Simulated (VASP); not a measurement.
OSZICAR of a VASP run on H2:

**OSZICAR**
```
       N       E                     dE             d eps       ncg     rms          rms(c)
DAV:   1    -0.676772771789E+01   -0.67677E+01   -0.41583E-07    10   0.225E-03    0.582E-05
DAV:   2    -0.676772771781E+01    0.78071E-10   -0.56581E-10    15   0.132E-04    0.474E-05
DAV:   3    -0.676772771538E+01    0.24302E-08   -0.10721E-09    15   0.160E-04    0.430E-05
DAV:   4    -0.676772771614E+01   -0.75898E-09    0.11298E-11    10   0.333E-05
   1 F= -.67702415E+01 E0= -.67702415E+01  d E =-.689362E-13
```

Problem. Which electronic solver shows in the log?

Solution. It is blocked Davidson (ALGO = Normal, or the opening steps of other solvers). The INCAR had ALGO = Normal.

Problem. Can the final energy be trusted as converged?

Solution. The calculation finished and met its thresholds. It stopped with EDIFF = 1E-6, NELM = 100 (PBE GGA with D3 dispersion (Becke-Johnson damping), plane waves, VASP's PBE PAW potentials (set 64)).

The cell is a molecule in a box.
